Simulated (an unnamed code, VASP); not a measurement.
## PtS2 (1T-PtS2 bilayer, AA) in two plane-wave programs

Wanted: the spread between two codes on one cell, functional and k mesh. The cell is taken from a series of runs on this material, whose earlier steps may have relaxed, scaled, displaced or heated it; both programs get it as it stands.

Method: plane waves, with VASP 6.6.1 beside it; PBE with D3(BJ), in the unnamed code.

### 1. Starting point

The cell holds 6 atoms: 4 S and 2 Pt. Its edges and angles: a = 3.560 Å, b = 3.560 Å, c = 25.229 Å, α = 90.0°, β = 90.0°, γ = 120.0°. Vacuum lies along c.

### 2. The unnamed code: single point, PBE with D3(BJ)

The unnamed code runs on its default PAW (the set named soft_2) files.

With cell and atoms fixed, the geometry can't cause a difference; cores, projectors, grids and the points listed under the comparison can.

File input.yaml:

```yaml
crystal:
  lattice:
    - [3.5601270209, 0.0, 0.0]
    - [-1.7800635104, 3.0831604408, 0.0]
    - [0.0, 0.0, 25.2294019534]
  atoms:
    - { symbol: S, position: [0.6666666667, 0.3333333333, 0.3567266484] }
    - { symbol: Pt, position: [0.0, 0.0, 0.4059394459] }
    - { symbol: S, position: [0.3333333333, 0.6666666667, 0.453894096] }
    - { symbol: S, position: [0.6666666667, 0.3333333333, 0.546105904] }
    - { symbol: Pt, position: [0.0, 0.0, 0.5940605541] }
    - { symbol: S, position: [0.3333333333, 0.6666666667, 0.6432733516] }
kpoints:
  mp_grid: { grid: [18, 18, 1] }
  band_path:
    path: [[0, 0, 0], [0.5, 0, 0], [0.33333333, 0.33333333, 0], [0, 0, 0]]
    npoints: 16
hamiltonian:
  xc: pbe
  dispersion: d3bj
scf:
  occupations: { method: fermi_dirac, width: 0.02585 }
  convergence: { dr2_threshold: 1.0e-10 }
efield:
  axis: 3
  dipole_correction: true
  ramp_position: 0.97
  ramp_width: 0.06
  amplitude: 0
output:
  dos: { projected: true, e_range: [-6, 5] }
  write_potential: true
  write_density: true
  volumetric_format: npy
  elf: true
```

Run with:

```
dft run input.yaml --threads 2 --pin off --max-ram 3072MiB --backend cpu --events-out ev --progress --plain --runs-dir out
```

Numbers of over 12 decimals in the logs are rounded to 6 here.

What it wrote:

```text
Engine: dft, aarch64-unknown-linux-gnu
Pseudopotentials: kind: paw
Pseudopotential: S, paw, valence charge 6, recommended cutoff 420 eV (normal), S.paw
Pseudopotential: Pt, paw, valence charge 18, recommended cutoff 420 eV (normal), Pt.paw
Functional definition: PBE
  parameter kappa = 0.804
  parameter beta = 0.066725
  exchange = pbe_x(kappa = kappa, mu = beta*pi^2/3)
  correlation = pbe_c(beta = beta)
Crystal: 6 atoms, lattice volume = 276.929 Å³
Basis set: ecut = 420 eV, 5371 PW (Γ)
Bands: 36, of which v1, the nominal top of the filled ones, is band 30 counted from 1 (29 counted from 0)
Symmetry: 6 space group operations
k-points: 37 of 324 (time reversal used)
Non-local potential: S, projectors of the file, l = 0: 2, l = 1: 2, l = 2: 2
Non-local potential: Pt, projectors of the file, l = 0: 3, l = 1: 2, l = 2: 2, l = 3: 1
PAW form: soft (Blöchl's): semilocal exchange-correlation on the pseudo side does not see the compensation charge
PAW one-centre angular grid: S, 110 points (default); XC on 64 Gauss nodes
PAW one-centre angular grid: Pt, 590 points (default); XC on 64 Gauss nodes
Initial density: superposition of atomic densities (neutral atoms: chi_scale 0, normalization atom), corrected by the library's trained network
Initial wavefunctions: pseudopotential atomic-orbital guess
Functional: x = pbe(κ = 0.804, μ = 0.219515), c = pbe(β = 0.066725)
SCF iter   1: F=—  HF=-28658.510766 eV  |F-HF|=—  |Δ(HF+E_count)|=         —  Δρ=2.06e-3  dr2=1.46e-2  ethr=1.77e-3  p=0.000 e·Å  D=5.88e-15 V/Å  ΔV_dip=-0.00 eV  dr2_dipole=2.07e-9  V_vac-E_F(+/−)=5.25/5.25 eV  ⟨swp⟩=11.1  Hψ=7249  notcnv=0
efield: sawtooth ramp at fractional position 0.9700 (set: `efield.ramp_position`, or a place that a band, a saddle search or an elastic batch's reference lends), width 0.0600; the density the first Hamiltonian is built on has a dipole p = 0.000 e·Å; the dipole correction subtracts the counter field D = 5.88e-15 V/Å, which shifts the + side's vacuum level by -0.00 eV against the − side's; the planar-averaged density in the ramp window peaks in size at 6.2e-6 e/Å³
preconditioner: auto → Resta (q_TF=auto, 2.114 Å⁻¹)  ε∞=4.0  [insulator: Δε(μ)=0.791 eV  Ē_g=8.552 eV  σ=0.026 eV  W_gap=1.00  n_scr=46 (ndim 8)  ℏωp=14.8 eV  f_vac=0.589  D(μ)=0.00/eV (n_scr^D=0)  ε∞_Penn≈4.0  vacuum switching on, ρ_ref=5.3e-3 e/Å³]
SCF iter   2: F=—  HF=-28658.510976 eV  |F-HF|=—  |Δ(HF+E_count)|=   2.11e-4  Δρ=1.14e-3  dr2=7.26e-3  ethr=2.43e-5  p=0.000 e·Å  D=7.10e-6 V/Å  ΔV_dip=-0.00 eV  dr2_dipole=1.83e-8  V_vac-E_F(+/−)=5.16/5.16 eV  ⟨swp⟩=2.9  Hψ=2738  notcnv=0  defer=52
SCF iter   3: F=—  HF=-28658.510810 eV  |F-HF|=—  |Δ(HF+E_count)|=   1.66e-4  Δρ=6.58e-4  dr2=2.01e-3  ethr=1.21e-5  p=-0.000 e·Å  D=-8.97e-6 V/Å  ΔV_dip=0.00 eV  dr2_dipole=1.59e-8  V_vac-E_F(+/−)=5.17/5.17 eV  ⟨swp⟩=2.1  Hψ=1625  notcnv=0  defer=52
SCF iter   4: F=—  HF=-28658.510967 eV  |F-HF|=—  |Δ(HF+E_count)|=   1.57e-4  Δρ=3.40e-4  dr2=4.11e-4  ethr=3.36e-6  p=0.000 e·Å  D=1.13e-5 V/Å  ΔV_dip=-0.00 eV  dr2_dipole=2.53e-8  V_vac-E_F(+/−)=5.14/5.14 eV  ⟨swp⟩=1.8  Hψ=1640  notcnv=0  defer=52
SCF iter   5: F=—  HF=-28658.511004 eV  |F-HF|=—  |Δ(HF+E_count)|=   3.68e-5  Δρ=9.70e-5  dr2=3.58e-5  ethr=6.84e-7  p=-0.000 e·Å  D=-6.89e-6 V/Å  ΔV_dip=0.00 eV  dr2_dipole=1.57e-8  V_vac-E_F(+/−)=5.13/5.13 eV  ⟨swp⟩=2.7  Hψ=2083  notcnv=0  defer=52
SCF iter   6: F=—  HF=-28658.511010 eV  |F-HF|=—  |Δ(HF+E_count)|=   5.37e-6  Δρ=3.18e-5  dr2=7.86e-6  ethr=5.97e-8  p=0.000 e·Å  D=4.22e-5 V/Å  ΔV_dip=-0.00 eV  dr2_dipole=4.79e-7  V_vac-E_F(+/−)=5.12/5.13 eV  ⟨swp⟩=2.0  Hψ=1967  notcnv=0  defer=52
SCF iter   7: F=—  HF=-28658.511008 eV  |F-HF|=—  |Δ(HF+E_count)|=   1.29e-6  Δρ=1.58e-5  dr2=3.96e-6  ethr=1.31e-8  p=-0.000 e·Å  D=-7.14e-5 V/Å  ΔV_dip=0.00 eV  dr2_dipole=1.31e-6  V_vac-E_F(+/−)=5.12/5.12 eV  ⟨swp⟩=2.3  Hψ=1973  notcnv=0  defer=52
SCF iter   8: F=—  HF=-28658.511079 eV  |F-HF|=—  |Δ(HF+E_count)|=   7.06e-5  Δρ=8.67e-6  dr2=5.11e-7  ethr=6.60e-9  p=0.000 e·Å  D=2.15e-5 V/Å  ΔV_dip=-0.00 eV  dr2_dipole=1.00e-7  V_vac-E_F(+/−)=5.12/5.12 eV  ⟨swp⟩=1.8  Hψ=1401  notcnv=0  defer=52
SCF iter   9: F=—  HF=-28658.511079 eV  |F-HF|=—  |Δ(HF+E_count)|=   6.00e-8  Δρ=2.45e-6  dr2=4.47e-8  ethr=8.52e-10  p=0.000 e·Å  D=5.29e-6 V/Å  ΔV_dip=-0.00 eV  dr2_dipole=7.79e-9  V_vac-E_F(+/−)=5.12/5.12 eV  ⟨swp⟩=2.0  Hψ=1924  notcnv=0  defer=52
SCF iter  10: F=—  HF=-28658.511079 eV  |F-HF|=—  |Δ(HF+E_count)|=   2.19e-9  Δρ=6.11e-7  dr2=1.91e-9  ethr=7.46e-11  p=0.000 e·Å  D=2.38e-7 V/Å  ΔV_dip=-0.00 eV  dr2_dipole=3.25e-11  V_vac-E_F(+/−)=5.12/5.12 eV  ⟨swp⟩=2.2  Hψ=1937  notcnv=0  defer=52
SCF iter  11: F=—  HF=-28658.511079 eV  |F-HF|=—  |Δ(HF+E_count)|=  4.87e-10  Δρ=1.60e-7  dr2=1.14e-10  ethr=3.18e-12  p=-0.000 e·Å  D=-1.32e-7 V/Å  ΔV_dip=0.00 eV  dr2_dipole=3.32e-12  V_vac-E_F(+/−)=5.12/5.12 eV  ⟨swp⟩=2.0  Hψ=2057  notcnv=0  defer=52
SCF iter  12: F=-28658.511079 eV  HF=-28658.511079 eV  |F-HF|=5.82e-11  |Δ(HF+E_count)|=  6.55e-11  Δρ=7.96e-8  dr2=5.41e-11  ethr=1.00e-12  p=-0.000 e·Å  D=-5.32e-10 V/Å  ΔV_dip=0.00 eV  dr2_dipole=6.44e-13  V_vac-E_F(+/−)=5.12/5.12 eV  ⟨swp⟩=9.3  Hψ=3449  notcnv=0
SCF 1 converged in 12 iterations: F = -28658.511079 eV  dr2 = 5.41e-11
  greatest PAW one-centre occupation: 1.000 electrons in one spin orbital (limit 2), on the Pt atom at site 1 (counted from 0), in its partial waves of l = 0
NSCF: frozen V_eff on 49 k-points
efield: sawtooth ramp at fractional position 0.9700 (kept from the solve that this one continues, or follows in the run), width 0.0600; the density the first Hamiltonian is built on has a dipole p = -0.000 e·Å; the dipole correction subtracts the counter field D = -5.32e-10 V/Å, which shifts the + side's vacuum level by +0.00 eV against the − side's; the planar-averaged density in the ramp window peaks in size at 1.9e-6 e/Å³
WARN: The output density's exchange-correlation potential varies sharply where the density is thin. Do not read a vacuum level from v_tot or v_xc, or from such a field of the output density. On a cell that repeats whose density bears no net charge and no dipole along the vacuum's axis use v_es (v_loc + v_h of the components); under efield.dipole_correction with no amplitude use v_es + v_field, which holds any externa [...]
SCF converged after 12 iterations
Free energy (F): -28658.511079 eV
Harris-Foulkes:  -28658.511079 eV  (|F-HF|=5.82e-11)
Internal energy: -28658.511079 eV  (E = F + TS)
E sigma→0 (E₀):  -28658.511079 eV
Entropy (-TS):   -0.000000 eV (-0.000 meV/atom)
Fermi energy:    1.410823 eV
Dipole field:    D = 0.000001 V/Å  (p = 0.000001 e·Å, saw-weighted, corrected)
Work function:   Φ+ = 5.1214 eV   Φ− = 5.1214 eV
Levels:          The Fermi level and band energies are counted from a zero that moves with the ramp; work functions are not
--- Per-component energies (eV) ---
  E_band       = -1227.893328
  E_kinetic    = 1700.494437
  E_local      = -58404.794059  (includes V_loc(G=0)·N_el)
  E_nonlocal   = 510.493023
  E_hartree    = 28258.381637
  E_xc         = -911.976520
  E_vxc        = -955.499647  (∫ρ·V_xc dr)
  E_paw        = -21307.749251  (= ΣΔE_a)
  E_vpaw       = -595.351222  (= ΣTr[D̂ρ^β])
  E_aug_tail   = 0.000379  (compensation charges beyond the density's cutoff)
  E_efield     = 0.000000  (sawtooth field / dipole correction)
  E_vefield    = 0.000000  (∫n·V_field dr)
  E_ewald      = 21498.773502
  E_disp       = -2.134226  (pairwise vdW)
  E_smearing   = -0.000000  (= −TS)
  E_closure    = -0.000000  (closes the sum)
  Σ components = -28658.511079   (vs F -28658.511079, Δ=0.00e0)
--- Band table (eV; the first three rows and the last of 37) ---
  k-point 0: bands = [... 26 lower, -0.3280, -0.0909, -0.0909, 0.7547, 3.0774, 3.0774, 3.5562, 3.5562, ... 2 higher]
  k-point 1: bands = [... 26 lower, -0.2607, -0.0691, -0.0336, 0.8837, 2.8844, 3.0135, 3.3565, 3.5128, ... 2 higher]
  k-point 2: bands = [... 26 lower, -0.1750, -0.0249, 0.0310, 1.0203, 2.5399, 2.8621, 2.8830, 3.4007, ... 2 higher]
  k-point 36: bands = [... 26 lower, -0.8218, -0.8218, -0.4552, -0.4552, 1.9774, 1.9774, 2.8928, 2.8928, ... 2 higher]
```

It took 59 s on 2 threads of Arm Neoverse N1, shared host; peak memory 0.69 GiB.

### 3. VASP: single point, PBE with D3(BJ)

The same cell, functional, mesh and smearing now go to VASP, with its own data sets.

Lines of VASP's logs that name or quote its potential files are left out.

File INCAR:

```
SYSTEM = PtS2
PREC = Accurate
ENCUT = 400
EDIFF = 1E-06
NELM = 120
ISMEAR = -1
SIGMA = 0.02585
LREAL = .FALSE.
ALGO = Normal
GGA = PE
IVDW = 12
NBANDS = 28
LASPH = .TRUE.
LORBIT = 11
LWAVE = .FALSE.
LCHARG = .FALSE.
ISIF = 2
LDIPOL = .TRUE.
IDIPOL = 3
DIPOL = 0.5 0.5 0.5
LVHAR = .TRUE.
GGA_COMPAT = .FALSE.
EFERMI = MIDGAP
NELMDL = -8
KPAR = 2
```

File POSCAR:

```
PtS2
1.0
    3.5601270209      0.0000000000      0.0000000000
   -1.7800635104      3.0831604408      0.0000000000
    0.0000000000      0.0000000000     25.2294019534
S Pt
4 2
Direct
    0.6666666667      0.3333333333      0.3567266484
    0.3333333333      0.6666666667      0.4538940960
    0.6666666667      0.3333333333      0.5461059040
    0.3333333333      0.6666666667      0.6432733516
    0.0000000000      0.0000000000      0.4059394459
    0.0000000000      0.0000000000      0.5940605541
```

File KPOINTS:

```
Automatic mesh
0
Gamma
18 18 1
0 0 0
```

PAW data sets: S and Pt (PBE family, release 64).

Run with:

```
mpirun -np 2 vasp_std
```

What it wrote:

```text
[banner, memory and clock lines left out]
running    2 mpi-ranks, on    1 nodes
 distrk:  each k-point on    1 cores,    2 groups
 distr:  one band on    1 cores,    1 groups

 POSCAR found type information on POSCAR S Pt
 POSCAR found :  2 types and       6 ions
 LDA part: xc-table for (Slater+PW92), standard interpolation
 POSCAR, INCAR and KPOINTS ok, starting setup
 FFT: planning ... GRIDC
 FFT: planning ... GRID_SOFT
 FFT: planning ... GRID
 WAVECAR not read
 entering main loop
       N       E                     dE             d eps       ncg     rms          rms(c)
DAV:   1     0.305140934564E+03    0.30514E+03   -0.15340E+04  2072   0.103E+03
DAV:   2    -0.263450347249E+01   -0.30778E+03   -0.29788E+03  2944   0.227E+02
DAV:   3    -0.325970346585E+02   -0.29963E+02   -0.29410E+02  2476   0.782E+01
DAV:   4    -0.334522553801E+02   -0.85522E+00   -0.84902E+00  2712   0.145E+01
DAV:   5    -0.334725390942E+02   -0.20284E-01   -0.20270E-01  2656   0.228E+00
DAV:   6    -0.334734054824E+02   -0.86639E-03   -0.86635E-03  2912   0.441E-01
DAV:   7    -0.334734330891E+02   -0.27607E-04   -0.27606E-04  2656   0.712E-02
DAV:   8    -0.334734347551E+02   -0.16660E-05   -0.16660E-05  2460   0.155E-02    0.251E+01
DAV:   9    -0.312753642568E+02    0.21981E+01   -0.15431E+01  2248   0.313E+01    0.172E+01
DAV:  10    -0.308997676454E+02    0.37560E+00   -0.40638E+00  2220   0.175E+01    0.630E+00
DAV:  11    -0.308056270573E+02    0.94141E-01   -0.30419E-01  2284   0.399E+00    0.169E+00
DAV:  12    -0.307848445730E+02    0.20782E-01   -0.87527E-02  2336   0.238E+00    0.393E-01
DAV:  13    -0.307857852025E+02   -0.94063E-03   -0.89201E-03  2376   0.543E-01    0.410E-01
DAV:  14    -0.307862092037E+02   -0.42400E-03   -0.16292E-03  2576   0.278E-01    0.266E-01
DAV:  15    -0.307866418960E+02   -0.43269E-03   -0.17430E-03  2428   0.256E-01    0.520E-01
DAV:  16    -0.307862289450E+02    0.41295E-03   -0.49029E-04  2264   0.104E-01    0.304E-01
DAV:  17    -0.307861196100E+02    0.10933E-03   -0.21072E-04  2472   0.612E-02    0.160E-01
DAV:  18    -0.307861011976E+02    0.18412E-04   -0.51544E-05  2636   0.311E-02    0.767E-02
DAV:  19    -0.307861017814E+02   -0.58379E-06   -0.25386E-06  1732   0.127E-02
   1 F= -.32920105E+02 E0= -.32920105E+02  d E =-.143640E-07
```

Hardware: 2 MPI ranks of Intel Xeon 6975P-C (Granite Rapids), shared host.

Parts of OUTCAR (step 3):

```text
ion  position               nearest neighbor table
   1  0.667  0.333  0.357-   5 2.40   5 2.40   5 2.40
   2  0.333  0.667  0.454-   5 2.39   5 2.39   5 2.39
   3  0.667  0.333  0.546-   6 2.39   6 2.39   6 2.39
   4  0.333  0.667  0.643-   6 2.40   6 2.40   6 2.40
   5  0.000  0.000  0.406-   2 2.39   2 2.39   2 2.39   1 2.40   1 2.40   1 2.40
   6  0.000  0.000  0.594-   3 2.39   3 2.39   3 2.39   4 2.40   4 2.40   4 2.40

  LATTYP: Found a hexagonal cell.
 ALAT       =     3.5601270209
 C/A-ratio  =     7.0866578089

 Subroutine GETGRP returns: Found 12 space group operations
 (whereof 12 operations were pure point group operations)

The static configuration has the point symmetry D_3d.

 Found     37 irreducible k-points:

   k-points           NKPTS =     37   k-points in BZ     NKDIM =     37   number of bands    NBANDS=     28

   dimension x,y,z NGX =    24 NGY =   24 NGZ =  168
   dimension x,y,z NGXF=    48 NGYF=   48 NGZF=  336

   ENCUT  =  400.0 eV  29.40 Ry    5.42 a.u.   5.81  5.81 41.14*2*pi/ulx,y,z

   NELECT =      44.0000    total number of electrons

 k-points in reciprocal lattice and weights: Automatic mesh
   0.00000000  0.00000000  0.00000000       0.003
   0.05555556  0.00000000  0.00000000       0.019
   0.11111111  0.00000000  0.00000000       0.019
   0.16666667  0.00000000  0.00000000       0.019
   0.22222222  0.00000000  0.00000000       0.019
   0.27777778  0.00000000  0.00000000       0.019
   0.33333333 -0.00000000  0.00000000       0.019
   0.38888889  0.00000000  0.00000000       0.019
   0.44444444  0.00000000  0.00000000       0.019
[...]
0.33333333  0.27777778  0.00000000       0.037
   0.33333333  0.33333333  0.00000000       0.006

 dipolmoment           0.000000      0.000000     -0.000000 electrons x Angstroem

 average (electrostatic) potential at core
       1 -92.6707       2 -92.8839       3 -92.8839       4 -92.6707       5 -75.7139
       6 -75.7139

 E-fermi :  -0.2604

 k-point     1 :       0.0000    0.0000    0.0000
  band No.  band energies     occupation
    ...
     18      -1.9920      2.00000
     19      -1.9920      2.00000
     20      -1.7540      2.00000
     21      -1.7540      2.00000
     22      -0.9213      2.00000
     23       1.4049      0.00000
     24       1.4049      0.00000
     25       1.8826      0.00000
     26       1.8826      0.00000
     27       3.9327      0.00000
    ...

 k-point     2 :       0.0556    0.0000    0.0000
  band No.  band energies     occupation
    ...
     18      -1.9680      2.00000
     19      -1.9273      2.00000
     20      -1.7322      2.00000
     21      -1.6985      2.00000
     22      -0.7926      2.00000
     23       1.2132      0.00000
     24       1.3412      0.00000
     25       1.6833      0.00000
     26       1.8393      0.00000
     27       4.0982      0.00000
    ...

 k-point     3 :       0.1111    0.0000    0.0000
  band No.  band energies     occupation
    ...
     18      -1.9248      2.00000
     19      -1.8437      2.00000
     20      -1.6881      2.00000
     21      -1.6357      2.00000
     22      -0.6564      2.00000
     23       0.8708      0.00000
     24       1.1901      0.00000
     25       1.2107      0.00000
     26       1.7275      0.00000
     27       4.3907      0.00000
    ...

 Edisp (eV)   -2.13400

  Total      -0.30561    -0.30561    -0.16188    -0.00000     0.00000     0.00000
  in kB      -1.76814    -1.76814    -0.93657    -0.00000     0.00000     0.00000
  external pressure =       -1.49 kB  Pullay stress =        0.00 kB

  energy-cutoff  :      400.00
  volume of cell :      276.93
      direct lattice vectors                 reciprocal lattice vectors
     3.560127021  0.000000000  0.000000000     0.280888854  0.162171256  0.000000000
    -1.780063510  3.083160441  0.000000000     0.000000000  0.324342511  0.000000000
     0.000000000  0.000000000 25.229401953     0.000000000  0.000000000  0.039636294

 POSITION                                       TOTAL-FORCE (eV/Angst)
 -----------------------------------------------------------------------------------
      1.78006      1.02772      9.00000        -0.000000     -0.000000      0.041035
     -0.00000      2.05544     11.45148        -0.000000      0.000000     -0.039302
      1.78006      1.02772     13.77793        -0.000000     -0.000000      0.039302
     -0.00000      2.05544     16.22940         0.000000      0.000000     -0.041035
      0.00000      0.00000     10.24161        -0.000000     -0.000000     -0.006986
      0.00000      0.00000     14.98779        -0.000000      0.000000      0.006986
 -----------------------------------------------------------------------------------
    total drift:                                0.000000     -0.000000     -0.000000

  FREE ENERGIE OF THE ION-ELECTRON SYSTEM (eV)
  ---------------------------------------------------
  free  energy   TOTEN  =       -32.9201050354 eV

  energy  without entropy=      -32.9201050211  energy(sigma->0) =      -32.92010503

 vacuum level on the upper side and lower side of the slab         4.851         4.851

 total charge
# of ion       s       p       d       tot
------------------------------------------
    1        1.360   2.276   0.000   3.636
    2        1.366   2.266   0.000   3.631
    3        1.366   2.266   0.000   3.631
    4        1.360   2.276   0.000   3.636
    5        0.693   0.777   7.973   9.443
    6        0.693   0.777   7.973   9.443
--------------------------------------------------
tot          6.837  10.638  15.945  33.420

[... 3 further parts left out ...]
```

### 4. Comparison

Known differences besides the potentials themselves: the data sets hold 60 valence electrons in the unnamed code (on its default PAW (the set named soft_2) files) and 44 in VASP; the cutoff is 420 eV in the unnamed code and 400 eV in VASP. Total energies have different zeros and are not compared.

Both answers:

```csv
quantity,unnamed code,VASP,difference
gap on the k mesh (eV),0.772,0.783,-0.012
```

A gap on the mesh is an upper bound, since the band edges may lie between its points; neither run holds spin-orbit coupling, which can move the band edges of a compound of Pt. Where the cell holds vacuum, a pressure given here is an average over it and none of the material.

### 5. Outcome

| Property | Result |
| --- | --- |
| difference in gap on the k mesh (single point, PBE with D3(BJ)) | -0.012 eV |

In words: The difference in gap on the k mesh is -0.012 eV (single point, PBE with D3(BJ)), within the 0.08 eV picked in this series as the mark of a large difference. The data sets hold unlike numbers of valence electrons (60 in the unnamed code and 44 in VASP), so part of the differences may come from the potentials. How closely two codes agree says nothing of how well the functional describes the real material.

[Lines on the potential files, build, host, timing and source positions are cut from VASP's logs without a mark.]

[Logs are printed without paths, hosts, clocks, repeated set-up lines and the standing remarks that a program may print on its own settings, such as how far it seeks lower states.]

[Hosts, paths, dates, database ids (printed as entryN), source tags and the programs' standing remarks are cut or masked in the printed files.]

[VASP runs that did not converge can be left out without a line of their own.]
